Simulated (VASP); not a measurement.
A run of VASP 6.6.1 is set up as follows.

The input INCAR:

```
ALGO     = Normal         # electronic algorithm
DIPOL    = 0.5 0.5 0.500
EDIFF    = 1E-6           # SCF threshold, eV
ENCUT    = 520            # plane-wave cutoff, eV
GGA      = PE             # functional
IDIPOL   = 3            
ISIF     = 2              # what is computed and relaxed
ISMEAR   = -1             # smearing method
LASPH    = T              # aspherical terms in the spheres
LCHARG   = F              # write CHGCAR
LDIPOL   = T            
LREAL    = F              # projectors in reciprocal space
LWAVE    = F              # write WAVECAR
NBANDS   = 12             # bands
NELM     = 60             # most SCF steps
PREC     = Accurate       # precision mode
SIGMA    = 0.05           # smearing width, eV
```

The input KPOINTS:

```
k-points
0
Gamma
  14 14 1
```

Contents of POSCAR:

```
Ag
1.0
    2.9322829450      0.0000000000      0.0000000000
   -1.4661414725      2.5394315215      0.0000000000
    0.0000000000      0.0000000000     16.0000000000
Ag
1
Direct
    0.0000000000      0.0000000000      0.5000000000
```

Potentials or basis: VASP PAW PBE potentials, release 64 (Ag).

The run is started by

```sh
$ cat potpaw_PBE.64/Ag/POTCAR > POTCAR
$ mpirun -np 1 vasp_std > vasp.out
```

Estimate the band gap on the k mesh.

none (metal or under the smearing width).

Timing: the PBE single point behind this took 26 s (wall time) on one MPI rank of Intel Xeon Platinum 8559C (Emerald Rapids). The host was shared with other jobs.
